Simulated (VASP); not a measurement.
These are PW91 GGA, VASP's PBE PAW potentials (set 64) (plane waves; VASP) values and carry that method's errors.

VASP ran on this input.

**POSCAR**
```
Ni3Si
1
    3.5100000000     0.0000000000     0.0000000000
    0.0000000000     3.5100000000     0.0000000000
    0.0000000000     0.0000000000     3.5100000000
Si Ni
1 3
Direct
  0.0000000000   0.0000000000   0.0000000000
  0.0000000000   0.5000000000   0.5000000000
  0.5000000000   0.0000000000   0.5000000000
  0.5000000000   0.5000000000   0.0000000000
```

### KPOINTS
```
k-points along high-symmetry lines
15
Line-mode
Reciprocal
  0.000000   0.000000   0.000000 ! GAMMA
  0.000000   0.500000   0.000000 ! X

  0.000000   0.500000   0.000000 ! X
  0.500000   0.500000   0.000000 ! M

  0.500000   0.500000   0.000000 ! M
  0.000000   0.000000   0.000000 ! GAMMA

  0.000000   0.000000   0.000000 ! GAMMA
  0.500000   0.500000   0.500000 ! R

  0.500000   0.500000   0.500000 ! R
  0.000000   0.500000   0.000000 ! X

  0.500000   0.500000   0.500000 ! R
  0.500000   0.500000   0.000000 ! M
```

INCAR:
```
SYSTEM = Ni3Si
PREC = Accurate; ENCUT = 520; LREAL = F
LASPH = T; ICHARG = 11
EDIFF = 1E-7; NELM = 100; ALGO = Normal
LMAXMIX = 4
ISMEAR = 0; SIGMA = 0.05
GGA = 91
LWAVE = F; LCHARG = F; LORBIT = 11
```

POTCAR, in this order: Si Ni (PBE.64 set). Program: vasp_std. Read from the step before: CHGCAR.

Output of the run:

File OSZICAR:
```
       N       E                     dE             d eps       ncg     rms          rms(c)
DAV:   1     0.193582840901E+03    0.19358E+03   -0.16209E+04  3780   0.220E+03
DAV:   2    -0.131648740830E+02   -0.20675E+03   -0.19997E+03  3790   0.369E+02
DAV:   3    -0.223682823279E+02   -0.92034E+01   -0.88052E+01  4093   0.103E+02
DAV:   4    -0.225528307437E+02   -0.18455E+00   -0.18400E+00  4359   0.126E+01
DAV:   5    -0.225593998523E+02   -0.65691E-02   -0.65681E-02  4770   0.225E+00
DAV:   6    -0.225597139041E+02   -0.31405E-03   -0.31405E-03  5198   0.428E-01
DAV:   7    -0.225597208557E+02   -0.69516E-05   -0.69506E-05  4929   0.506E-02
DAV:   8    -0.225597210449E+02   -0.18921E-06   -0.19055E-06  3363   0.579E-03
DAV:   9    -0.225597210511E+02   -0.62105E-08   -0.55956E-08  2813   0.155E-03
   1 F= -.22559721E+02 E0= -.22556798E+02  d E =-.584592E-02
```

OUTCAR:
```
 val. band max:       10.5258137617   @ k =   0.1071   0.1071   0.0000

 cond. band min:      10.5418701563   @ k =   0.0714   0.5000   0.0000



 k-point     1 :       0.0000    0.0000    0.0000
  band No.  band energies     occupation
      1      -1.3077      2.00000
      2       5.7256      2.00000
      3       6.5416      2.00000
      4       6.5416      2.00000
      5       7.0466      2.00000
      6       7.0466      2.00000
      7       7.0466      2.00000
      8       9.0138      2.00000
      9       9.0138      2.00000
     10       9.0138      2.00000
     11       9.6979      2.00000
     12       9.6979      2.00000
     13       9.6979      2.00000
     14       9.9358      2.00000
     15       9.9358      2.00000
     16      10.2548      2.00000
     17      10.5922      0.08216
     18      10.5922      0.08216
     19      10.5922      0.08216
     20      15.3431      0.00000
     21      16.9101      0.00000

 k-point     2 :       0.0000    0.0357    0.0000
  band No.  band energies     occupation
      1      -1.2928      2.00000
      2       5.7299      2.00000
      3       6.5202      2.00000
      4       6.5522      2.00000
      5       7.0453      2.00000
      6       7.0453      2.00000
      7       7.0509      2.00000
      8       8.9760      2.00000
      9       8.9760      2.00000
     10       9.0091      2.00000
     11       9.6341      2.00000
     12       9.7213      2.00000
     13       9.7213      2.00000
     14       9.9361      2.00000
     15       9.9483      2.00000
     16      10.2487      2.00000
     17      10.5923      0.08205
     18      10.6200      0.01160
     19      10.6200      0.01160
     20      15.3872      0.00000
     21      16.9134      0.00000

 k-point     3 :       0.0000    0.0714    0.0000
  band No.  band energies     occupation
      1      -1.2482      2.00000
      2       5.7401      2.00000
      3       6.4564      2.00000
      4       6.5838      2.00000
...
```

The density is held fixed in this step, so its total energy and stress have no physical meaning. The compound is a metal in this run: the printed band maximum and minimum are only the sampled levels next to the Fermi level, not the edges of a gap.

The compound is Ni3Si in the L1_2 structure. The cell was not relaxed at this level. The run is not spin-polarised, so no magnetic state was tried.
